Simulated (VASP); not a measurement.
## CuCl (relaxed from the zinc blende structure, space group F-43m): computed properties

All values below come from r2SCAN meta-GGA, VASP's PBE PAW potentials (set 64) (plane waves; VASP).

For CuCl, the space group is F-43m (216) and the cell comes out as a = 5.349 Å, b = 5.349 Å, c = 5.349 Å, α = 90.00°, β = 90.00°, γ = 90.00°. The volume per atom is 19.13 Å^3/atom. The band gap (over mesh and band path) is 0.96 eV and the smallest direct gap (over mesh and band path) comes out as 0.96 eV. The band-edge character is direct, Γ to Γ. The density comes out as 4.30 g/cm³.

```cif
data_ClCu
_chemical_formula_sum 'Cu1 Cl1'
_space_group_name_H-M_alt 'P 1'
_space_group_IT_number 1
_cell_length_a 3.78226
_cell_length_b 3.78226
_cell_length_c 3.78226
_cell_angle_alpha 60.000
_cell_angle_beta 60.000
_cell_angle_gamma 60.000
loop_
_space_group_symop_operation_xyz
  'x, y, z'
loop_
_atom_site_label
_atom_site_type_symbol
_atom_site_fract_x
_atom_site_fract_y
_atom_site_fract_z
_atom_site_occupancy
Cu1 Cu 0.00000 0.00000 0.00000 1
Cl1 Cl 0.25000 0.25000 0.25000 1
```

The structure was generated: CuCl was put into the zinc blende type (F-43m), which need not be its known phase. It was relaxed first. Symmetry was kept, so distortions that lower it aren't found.
